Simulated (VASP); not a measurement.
## MgH12Cl2O6 (Bischofite) with PBEsol: from relaxation to properties

Aim: relax MgH12Cl2O6 (Bischofite), then compute properties on the relaxed cell. The steps: relaxing cell and atoms (PBEsol), second relaxation, density, ELF and potential (PBEsol), bands along the symmetry lines (PBEsol), total and projected DOS (PBEsol), independent-particle dielectric function (PBEsol), dielectric tensor and Born charges (PBEsol) and band structure (PBEsol), changed input. The start is a cell from a database of measured crystal structures.

Main program and level: VASP 6.6.1; PBEsol; plane waves and PAW (Mg, H, Cl, O).

**1. Set-up**

Before any relaxation, the start is as follows. Symmetry: C2/m, No. 12, monoclinic system. Conventional cell: a = 9.861 Å, b = 7.107 Å, c = 6.074 Å, α = 90.00°, β = 93.76°, γ = 90.00°. Mg has 6 O at 2.06 Å nearest. Nearest to H lie 1 O at 0.95 Å. Nearest to H lie 1 O at 0.93 Å. H has 1 O at 0.96 Å nearest. H has 1 O at 0.94 Å nearest. Cl has 3 H at 2.21 to 2.24 Å nearest. Farther neighbours and most contacts between anions are not listed.

**2. Relaxing cell and atoms (PBEsol)**

Properties are meant for the cell that this level of theory prefers, so cell and atoms are relaxed first (ISIF = 3) until forces and stress are small; EDIFFG sets the threshold. PBEsol restores the gradient expansion of exchange and is tuned for the cells of solids.

Contents of INCAR:

```
SYSTEM = MgH12Cl2O6
PREC = Accurate
ENCUT = 520
EDIFF = 1E-06
NELM = 100
ISMEAR = 0
SIGMA = 0.05
LREAL = Auto
ALGO = Fast
GGA = PS
NBANDS = 53
LORBIT = 11
LWAVE = .FALSE.
LCHARG = .FALSE.
KPAR = 8
IBRION = 2
NSW = 60
ISIF = 3
EDIFFG = -0.01
```

Contents of POSCAR:

```
MgH12Cl2O6
1.0
    4.9303500000     -3.5535500000      0.0000000000
    4.9303500000      3.5535500000      0.0000000000
   -0.3980852149      0.0000000000      6.0606402180
Mg H Cl O
1 12 2 6
Direct
    0.0000000000      0.0000000000      0.0000000000
    0.2372000000      0.2372000000      0.2583000000
    0.7628000000      0.7628000000      0.7417000000
    0.2693000000      0.2693000000      0.0083000000
    0.7307000000      0.7307000000      0.9917000000
    0.7212000000      0.3206000000      0.2784000000
    0.6794000000      0.2788000000      0.7216000000
    0.2788000000      0.6794000000      0.7216000000
    0.3206000000      0.7212000000      0.2784000000
    0.6855000000      0.0823000000      0.3151000000
    0.9177000000      0.3145000000      0.6849000000
    0.3145000000      0.9177000000      0.6849000000
    0.0823000000      0.6855000000      0.3151000000
    0.3176000000      0.3176000000      0.6122000000
    0.6824000000      0.6824000000      0.3878000000
    0.2019000000      0.2019000000      0.1095000000
    0.7981000000      0.7981000000      0.8905000000
    0.7504000000      0.1638000000      0.2233000000
    0.8362000000      0.2496000000      0.7767000000
    0.2496000000      0.8362000000      0.7767000000
    0.1638000000      0.7504000000      0.2233000000
```

Contents of KPOINTS:

```
Automatic mesh
0
Gamma
5 5 5
0 0 0
```

The projector-augmented-wave data sets are Mg, H, Cl and O (PBE family, release 64).

Command:

```console
> mpirun -np 8 vasp_std
```

The program printed:

```text
[banner, memory and clock lines left out]
running    8 mpi-ranks, on    1 nodes
[...]
|                                                                             |
|           W    W    AA    RRRRR   N    N  II  N    N   GGGG   !!!           |
|           W    W   A  A   R    R  NN   N  II  NN   N  G    G  !!!           |
|           W    W  A    A  R    R  N N  N  II  N N  N  G       !!!           |
|           W WW W  AAAAAA  RRRRR   N  N N  II  N  N N  G  GGG   !            |
|           WW  WW  A    A  R   R   N   NN  II  N   NN  G    G                |
|           W    W  A    A  R    R  N    N  II  N    N   GGGG   !!!           |
|                                                                             |
|     For optimal performance we recommend to set                             |
|       NCORE = 2 up to number-of-cores-per-socket                            |
|     NCORE specifies how many cores store one orbital (NPAR=cpu/NCORE).      |
|     This setting can greatly improve the performance of VASP for DFT.       |
|     The default, NCORE=1 might be grossly inefficient on modern             |
|     multi-core architectures or massively parallel machines. Do your        |
|     Unfortunately you need to use the default for GW and RPA                |
|     calculations (for HF NCORE is supported but not extensively tested      |
|     yet).                                                                   |
|                                                                             |

|                                                                             |
|               ----> ADVICE to this user running VASP <----                  |
|                                                                             |
|     You enforced a specific xc type in the INCAR file but a different       |
|     [... a line on the potential file left out ...]
|     I HOPE YOU KNOW WHAT YOU ARE DOING!                                     |
|                                                                             |

 LDA part: xc-table for (Slater+PW92), standard interpolation
 POSCAR, INCAR and KPOINTS ok, starting setup
[...]
entering main loop
       N       E                     dE             d eps       ncg     rms          rms(c)
DAV:   1     0.338433121516E+03    0.33843E+03   -0.30594E+04  4230   0.107E+03
DAV:   2    -0.806422699255E+02   -0.41908E+03   -0.40374E+03  5270   0.249E+02
DAV:   3    -0.110405030530E+03   -0.29763E+02   -0.29593E+02  5156   0.677E+01
DAV:   4    -0.110712262558E+03   -0.30723E+00   -0.30689E+00  5108   0.781E+00
[...]
RMM:  14    -0.101316083327E+03   -0.84768E-07   -0.56026E-05  4134   0.283E-02    0.956E-03
RMM:  15    -0.101316081285E+03    0.20421E-05   -0.56277E-06  3872   0.905E-03    0.148E-03
RMM:  16    -0.101316081575E+03   -0.29045E-06   -0.12203E-06  2967   0.442E-03
   1 F= -.10131608E+03 E0= -.10131608E+03  d E =-.101316E+03
[... from here on, the cycles between the ionic steps are left out ...]
   2 F= -.97297388E+02 E0= -.97297388E+02  d E =0.401869E+01
   6 F= -.10168274E+03 E0= -.10168274E+03  d E =0.733868E-01
  11 F= -.10180074E+03 E0= -.10180074E+03  d E =-.778749E-02
  16 F= -.10182963E+03 E0= -.10182963E+03  d E =-.842820E-02
  21 F= -.10183308E+03 E0= -.10183308E+03  d E =-.275226E-02
  26 F= -.10183808E+03 E0= -.10183808E+03  d E =-.499571E-02
  31 F= -.10184042E+03 E0= -.10184042E+03  d E =-.166364E-03
  36 F= -.10184104E+03 E0= -.10184104E+03  d E =-.614147E-03
  41 F= -.10184159E+03 E0= -.10184159E+03  d E =-.554774E-03
  46 F= -.10184217E+03 E0= -.10184217E+03  d E =-.724051E-04
  51 F= -.10184271E+03 E0= -.10184271E+03  d E =-.436182E-03
  56 F= -.10184317E+03 E0= -.10184317E+03  d E =-.174298E-03
  59 F= -.10184336E+03 E0= -.10184336E+03  d E =-.357292E-03
  60 F= -.10184340E+03 E0= -.10184340E+03  d E =-.442803E-04
[...]
trial-energy change:   -0.000044  1 .order   -0.000044   -0.000046   -0.000042
 step:   0.1432(harm=  0.4496)  dis= 0.00102  next Energy=  -101.843646 (dE=-0.288E-03)
```

Wall time 18 min (8 MPI ranks of Intel Xeon 6975P-C (Granite Rapids), shared host); peak memory 4.7 GiB.

Lines that name or quote the potential files are left out of all logs, and their timing lines are given in words.

Parts of OUTCAR (step 2):

```text
 k-point     1 :       0.0000    0.0000    0.0000
  band No.  band energies     occupation
    ...
     28      -2.1611      2.00000
     29      -2.1317      2.00000
     30      -1.9671      2.00000
     31      -1.7929      2.00000
     32      -1.7692      2.00000
     33       3.3011      0.00000
     34       5.7447      0.00000
     35       6.1084      0.00000
     36       6.7337      0.00000
     37       7.0217      0.00000
    ...

  Total        0.1014754     -0.0382758      0.1477260      0.0000000      0.0000000     -0.0643879
  in kB        0.8059844     -0.3040119      1.1733370      0.0000000      0.0000000     -0.5114114
  external PRESSURE =       0.5584365 kB  Pullay stress =       0.0000000 kB

 POSITION                                       TOTAL-FORCE (eV/Angst)
 -----------------------------------------------------------------------------------
      0.00000     -0.00000      0.00000         0.000000      0.000000      0.000000
      2.27043      0.00000      1.60187         0.005802      0.000000      0.019219
      7.00684      0.00000      4.39837        -0.005802      0.000000     -0.019219
      2.69425      0.00000      0.05903         0.048305      0.000000     -0.028262
      6.58301      0.00000      5.94120        -0.048305      0.000000      0.028262
      4.96523     -1.34498      1.73048         0.019787      0.007614      0.000597
      4.31204     -1.34498      4.26976        -0.019787      0.007614     -0.000597
      4.31204      1.34498      4.26976        -0.019787     -0.007614     -0.000597
      4.96523      1.34498      1.73048         0.019787     -0.007614      0.000597
      3.54598     -2.07940      1.93174        -0.014944     -0.007593     -0.000680
      5.73129     -2.07940      4.06850         0.014944     -0.007593      0.000680
      5.73129      2.07940      4.06850         0.014944      0.007593      0.000680
      3.54598      2.07940      1.93174        -0.014944      0.007593     -0.000680
      2.80143      0.00000      3.66157        -0.004135      0.000000     -0.005491
[...]
-----------------------------------------------------------------------------------
    total drift:                                0.000000      0.000000      0.000000

  FREE ENERGIE OF THE ION-ELECTRON SYSTEM (eV)
  ---------------------------------------------------
  free  energy   TOTEN  =      -101.8434020096 eV

  energy  without entropy=     -101.8434020096  energy(sigma->0) =     -101.84340201

[... 19 further parts left out ...]
[key lines of the parts left out:]
E-fermi :  -1.5202
```

CONTCAR:

```
MgH12Cl2O6
   1.00000000000000
     4.8387329084501012   -3.4651265611384661   -0.0079063387248136
     4.8387329084501012    3.4651265611384661   -0.0079063387248136
    -0.4001973362108999    0.0000000000000000    6.0160454093486528
  Mg              H               Cl              O
     1    12     2     6
Direct
     0.0000000000000000    0.0000000000000000    0.0000000000000000
     0.2456479054148879    0.2456479054148879    0.2669114734354081
     0.7543520945851125    0.7543520945851125    0.7330885265645914
     0.2788410370533665    0.2788410370533665    0.0105455451064354
     0.7211589629466334    0.7211589629466334    0.9894544548935641
     0.7190970385177968    0.3309504890232706    0.2890234667709047
     0.6690495109767300    0.2809029614822026    0.7109765332290952
     0.2809029614822026    0.6690495109767300    0.7109765332290952
     0.3309504890232706    0.7190970385177968    0.2890234667709047
     0.6797833963813180    0.0796887534156499    0.3220955010114442
     0.9203112465843428    0.3202166036186820    0.6779044989885558
     0.3202166036186820    0.9203112465843428    0.6779044989885558
     0.0796887534156500    0.6797833963813180    0.3220955010114442
     0.3146827726026200    0.3146827726026200    0.6094614708956697
     0.6853172273973804    0.6853172273973804    0.3905385291043301
     0.2041344976616278    0.2041344976616278    0.1121424878571743
     0.7958655023383722    0.7958655023383722    0.8878575121428255
     0.7424264265511381    0.1689047182593989    0.2229011854918960
     0.8310952817406007    0.2575735734488624    0.7770988145081038
     0.2575735734488624    0.8310952817406007    0.7770988145081038
     0.1689047182593989    0.7424264265511381    0.2229011854918960
```

The relaxation used up its NSW steps before forces and stress met EDIFFG.

[end of part 1 of 7]

[Lines on the potential files, build, host, timing and source positions are cut from VASP's logs without a mark.]

[Logs are printed without paths, hosts, clocks, repeated set-up lines and the standing remarks that a program may print on its own settings, such as how far it seeks lower states.]

[Hosts, paths, dates, database ids (printed as entryN), source tags and the programs' standing remarks are cut or masked in the printed files.]

[A measured line is paired with the nearest computed mode of its activity, which favours agreement.]

[In band tables of VASP the shares of atoms and orbitals are scaled to a sum of 1 inside the atoms' spheres.]
